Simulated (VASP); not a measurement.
OSZICAR of a VASP run on CaS:

**OSZICAR**
```
       N       E                     dE             d eps       ncg     rms          rms(c)
DAV:   1     0.755722580548E+03    0.75572E+03   -0.40158E+04  1258   0.116E+03
DAV:   2     0.141906551410E+02   -0.74153E+03   -0.72564E+03  1311   0.344E+02
DAV:   3    -0.566593628682E+02   -0.70850E+02   -0.70488E+02  1377   0.827E+01
DAV:   4    -0.625238568677E+02   -0.58645E+01   -0.58556E+01  1892   0.246E+01
DAV:   5    -0.631326726543E+02   -0.60882E+00   -0.60869E+00  1604   0.518E+00    0.129E+01
DAV:   6    -0.599654110570E+02    0.31673E+01   -0.73493E+00  1188   0.727E+00    0.893E+00
DAV:   7    -0.593765665190E+02    0.58884E+00   -0.27739E+00  1404   0.459E+00    0.444E+00
DAV:   8    -0.593099544027E+02    0.66612E-01   -0.63227E-01  1372   0.267E+00    0.124E+00
DAV:   9    -0.592954525515E+02    0.14502E-01   -0.10480E-01  1524   0.867E-01    0.640E-01
DAV:  10    -0.592953181079E+02    0.13444E-03   -0.15735E-02  1380   0.375E-01    0.366E-01
DAV:  11    -0.592934983606E+02    0.18197E-02   -0.18852E-02  1180   0.351E-01    0.176E-01
DAV:  12    -0.592942833024E+02   -0.78494E-03   -0.19362E-03  1612   0.116E-01    0.122E-01
DAV:  13    -0.592972131083E+02   -0.29298E-02   -0.29574E-03  1179   0.132E-01    0.898E-02
DAV:  14    -0.592972964858E+02   -0.83378E-04   -0.92109E-04  1180   0.683E-02    0.583E-02
DAV:  15    -0.592983170497E+02   -0.10206E-02   -0.24772E-04  1156   0.522E-02    0.371E-02
DAV:  16    -0.592991610784E+02   -0.84403E-03   -0.20325E-04  1067   0.405E-02    0.313E-02
DAV:  17    -0.592993424636E+02   -0.18139E-03   -0.36991E-05   892   0.169E-02    0.250E-02
DAV:  18    -0.592995583099E+02   -0.21585E-03   -0.62803E-05  1011   0.182E-02    0.899E-03
DAV:  19    -0.592996063385E+02   -0.48029E-04   -0.75540E-06   812   0.845E-03    0.607E-03
DAV:  20    -0.592997352438E+02   -0.12891E-03   -0.19240E-05   820   0.991E-03    0.413E-03
DAV:  21    -0.592997819148E+02   -0.46671E-04   -0.65967E-06   804   0.506E-03    0.451E-03
DAV:  22    -0.592998465250E+02   -0.64610E-04   -0.46814E-06   780   0.472E-03    0.492E-03
DAV:  23    -0.592998896964E+02   -0.43171E-04   -0.38356E-06   795   0.404E-03    0.229E-03
DAV:  24    -0.592999049923E+02   -0.15296E-04   -0.10842E-06   745   0.251E-03    0.139E-03
DAV:  25    -0.592999200464E+02   -0.15054E-04   -0.21853E-06   761   0.203E-03    0.121E-03
DAV:  26    -0.592999208347E+02   -0.78829E-06   -0.28820E-07   753   0.116E-03
   1 F= -.59299921E+02 E0= -.59299921E+02  d E =-.592999E+02
       N       E                     dE             d eps       ncg     rms          rms(c)
DAV:   1    -0.593677454658E+02   -0.67825E-01   -0.17578E+01  1026   0.194E+01    0.168E+00
DAV:   2    -0.594223529164E+02   -0.54607E-01   -0.75283E-01  1191   0.400E+00    0.706E-01
DAV:   3    -0.594208806675E+02    0.14722E-02   -0.22581E-02  1556   0.532E-01    0.421E-01
DAV:   4    -0.594204873710E+02    0.39330E-03   -0.65875E-03  1284   0.284E-01    0.146E-01
DAV:   5    -0.594206791376E+02   -0.19177E-03   -0.12751E-03  1332   0.114E-01    0.961E-02
DAV:   6    -0.594206783928E+02    0.74480E-06   -0.15556E-04  1476   0.337E-02    0.600E-02
DAV:   7    -0.594207294031E+02   -0.51010E-04   -0.12338E-04  1036   0.379E-02    0.173E-02
DAV:   8    -0.594207689625E+02   -0.39559E-04   -0.23828E-05   940   0.156E-02    0.721E-03
DAV:   9    -0.594208051449E+02   -0.36182E-04   -0.60124E-06   772   0.688E-03    0.437E-03
DAV:  10    -0.594208646577E+02   -0.59513E-04   -0.13038E-05   820   0.672E-03    0.232E-03
DAV:  11    -0.594208976168E+02   -0.32959E-04   -0.55920E-06   819   0.469E-03    0.191E-03
DAV:  12    -0.594209166366E+02   -0.19020E-04   -0.30620E-06   762   0.343E-03    0.131E-03
DAV:  13    -0.594209266300E+02   -0.99935E-05   -0.21052E-06   760   0.286E-03
   2 F= -.59420927E+02 E0= -.59420927E+02  d E =-.121006E+00
       N       E                     dE             d eps       ncg     rms          rms(c)
DAV:   1    -0.592696385558E+02    0.15128E+00   -0.79117E+01  1026   0.409E+01    0.378E+00
DAV:   2    -0.595283435041E+02   -0.25870E+00   -0.33824E+00  1193   0.846E+00    0.157E+00
DAV:   3    -0.595257020948E+02    0.26414E-02   -0.10830E-01  1548   0.116E+00    0.964E-01
DAV:   4    -0.595252406632E+02    0.46143E-03   -0.30418E-02  1273   0.607E-01    0.341E-01
DAV:   5    -0.595264449334E+02   -0.12043E-02   -0.55054E-03  1483   0.237E-01    0.189E-01
DAV:   6    -0.595265327183E+02   -0.87785E-04   -0.63245E-04  1500   0.760E-02    0.123E-01
DAV:   7    -0.595267952878E+02   -0.26257E-03   -0.52866E-04  1169   0.785E-02    0.505E-02
DAV:   8    -0.595269497746E+02   -0.15449E-03   -0.11761E-04  1252   0.325E-02    0.132E-02
DAV:   9    -0.595270784932E+02   -0.12872E-03   -0.25038E-05   842   0.125E-02    0.927E-03
DAV:  10    -0.595272855752E+02   -0.20708E-03   -0.65339E-05   849   0.150E-02    0.394E-03
DAV:  11    -0.595273756094E+02   -0.90034E-04   -0.22108E-05   867   0.814E-03    0.356E-03
DAV:  12    -0.595274400097E+02   -0.64400E-04   -0.14385E-05   827   0.678E-03    0.242E-03
DAV:  13    -0.595274494392E+02   -0.94295E-05   -0.13328E-06   753   0.299E-03
   3 F= -.59527449E+02 E0= -.59527449E+02  d E =-.227529E+00
       N       E                     dE             d eps       ncg     rms          rms(c)
DAV:   1    -0.595329644279E+02   -0.55244E-02   -0.45632E+00  1026   0.879E+00    0.777E-01
DAV:   2    -0.595430847527E+02   -0.10120E-01   -0.15675E-01  1225   0.178E+00    0.349E-01
DAV:   3    -0.595427864185E+02    0.29833E-03   -0.63422E-03  1612   0.246E-01    0.213E-01
DAV:   4    -0.595426679745E+02    0.11844E-03   -0.99374E-04  1299   0.118E-01    0.887E-02
DAV:   5    -0.595426975541E+02   -0.29580E-04   -0.35787E-04  1260   0.549E-02    0.351E-02
DAV:   6    -0.595426975516E+02    0.24729E-08   -0.71175E-05  1267   0.216E-02
   4 F= -.59542698E+02 E0= -.59542698E+02  d E =-.152481E-01
       N       E                     dE             d eps       ncg     rms          rms(c)
DAV:   1    -0.595399486353E+02    0.27489E-02   -0.29883E+00  1026   0.712E+00    0.632E-01
DAV:   2    -0.595466394396E+02   -0.66908E-02   -0.10312E-01  1226   0.144E+00    0.283E-01
DAV:   3    -0.595464558180E+02    0.18362E-03   -0.41826E-03  1604   0.200E-01    0.173E-01
DAV:   4    -0.595463750491E+02    0.80769E-04   -0.63407E-04  1283   0.961E-02    0.726E-02
DAV:   5    -0.595463966603E+02   -0.21611E-04   -0.24428E-04  1228   0.454E-02    0.286E-02
DAV:   6    -0.595463968971E+02   -0.23688E-06   -0.48408E-05  1106   0.183E-02
   5 F= -.59546397E+02 E0= -.59546397E+02  d E =-.189475E-01
       N       E                     dE             d eps       ncg     rms          rms(c)
DAV:   1    -0.595476741827E+02   -0.12775E-02   -0.14088E+00  1026   0.547E+00    0.493E-01
DAV:   2    -0.595522027248E+02   -0.45285E-02   -0.59915E-02  1199   0.120E+00    0.228E-01
DAV:   3    -0.595522180852E+02   -0.15360E-04   -0.17137E-03  1580   0.145E-01    0.145E-01
DAV:   4    -0.595521460953E+02    0.71990E-04   -0.43971E-04  1179   0.690E-02    0.672E-02
DAV:   5    -0.595521537082E+02   -0.76129E-05   -0.89643E-05  1027   0.268E-02
   6 F= -.59552154E+02 E0= -.59552154E+02  d E =-.575681E-02
       N       E                     dE             d eps       ncg     rms          rms(c)
DAV:   1    -0.595188116986E+02    0.33334E-01   -0.12692E+01  1026   0.164E+01    0.151E+00
DAV:   2    -0.595599225736E+02   -0.41111E-01   -0.54495E-01  1223   0.361E+00    0.691E-01
DAV:   3    -0.595600375542E+02   -0.11498E-03   -0.15723E-02  1620   0.445E-01    0.446E-01
DAV:   4    -0.595594290718E+02    0.60848E-03   -0.37528E-03  1202   0.202E-01    0.201E-01
DAV:   5    -0.595595043152E+02   -0.75243E-04   -0.79457E-04  1396   0.791E-02    0.579E-02
DAV:   6    -0.595594973571E+02    0.69581E-05   -0.10568E-04  1091   0.294E-02    0.348E-02
DAV:   7    -0.595595322406E+02   -0.34883E-04   -0.72041E-05   946   0.276E-02    0.676E-03
DAV:   8    -0.595595721803E+02   -0.39940E-04   -0.14241E-05   802   0.131E-02    0.101E-02
DAV:   9    -0.595596184267E+02   -0.46246E-04   -0.99572E-06   785   0.845E-03    0.787E-03
DAV:  10    -0.595596541216E+02   -0.35695E-04   -0.60958E-06   778   0.614E-03    0.481E-03
DAV:  11    -0.595596886185E+02   -0.34497E-04   -0.84551E-06   793   0.567E-03    0.119E-03
DAV:  12    -0.595597016168E+02   -0.12998E-04   -0.24668E-06   750   0.367E-03    0.227E-03
DAV:  13    -0.595597062547E+02   -0.46379E-05   -0.12181E-06   734   0.244E-03
   7 F= -.59559706E+02 E0= -.59559706E+02  d E =-.133094E-01
```

**Question.** Which electronic solver shows in the log?

**Answer.** It is blocked Davidson (ALGO = Normal, or the opening steps of other solvers). The INCAR had ALGO = Normal.

**Question.** Can the final energy be trusted as converged?

**Answer.** Self-consistency was reached. It stopped with EDIFF = 1E-5, NELM = 100, NSW = 50 and EDIFFG = -0.03 after 7 ionic steps (PBE GGA, plane waves, VASP's PBE PAW potentials (set 64)).

The cell is a thin slab with vacuum, built from CaS (rock salt): (110) face.
